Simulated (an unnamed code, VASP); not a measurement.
**SiCF2: VASP beside the unnamed code**

```
C Si F
1.0
     3.05371    0.00000    0.00000
    -1.52686    2.64459    0.00000
     0.00000    0.00000   32.00000
C Si F
1 1 2
Direct
  0.33333 0.66667 0.50974
  0.66667 0.33333 0.49026
  0.33333 0.66667 0.55130
  0.66667 0.33333 0.43776
```

The cell was built by a generator and needn't be a form met in nature.

Alike in both runs: task single point; functional PBE; dispersion D3(BJ); k mesh 6 × 6 × 1; occupations gaussian, width 0.1 eV; no spin polarisation.

```csv
,VASP,unnamed code
version,VASP 6.6.1,unnamed code
potentials or method,"VASP PAW PBE potentials, release 64 (C, Si, F)","scalar-relativistic, plane waves, PAW"
plane-wave cutoff (eV),520,420
valence electrons in the cell,22,22
```

```tsv
	VASP	unnamed code	unnamed code less VASP
gap on the k mesh at the Fermi level (eV)	1.67	1.68	+0.016
least direct gap on the mesh (eV)	1.67	1.68	+0.016
rms of the force components (eV/Å)	1.919	1.800	-0.1190
```

Atom by atom the forces differ by 0.189 eV/Å (rms over components).

A hybrid or GW would open this gap; PBE tends to underestimate it.

Time and hardware:

|  | VASP | unnamed code |
| --- | --- | --- |
| wall time | not given | 4.2 s |
| run on | 1 core | 1 thread |
| processor | Intel Xeon Platinum 8488C (Sapphire Rapids) | Arm Neoverse V1 |
| launch command | `mpirun -np 1 vasp_std > vasp.out` | `dft run input.yaml --threads 1 --pin off --max-ram 3072MiB --backend cpu --events-out ev --progress --plain --runs-dir out` |

Each run was timed once on a host shared with other jobs, which can slow it. A time includes anything else that the run computed. The unnamed code was a development build. These times show the scale of the cost.
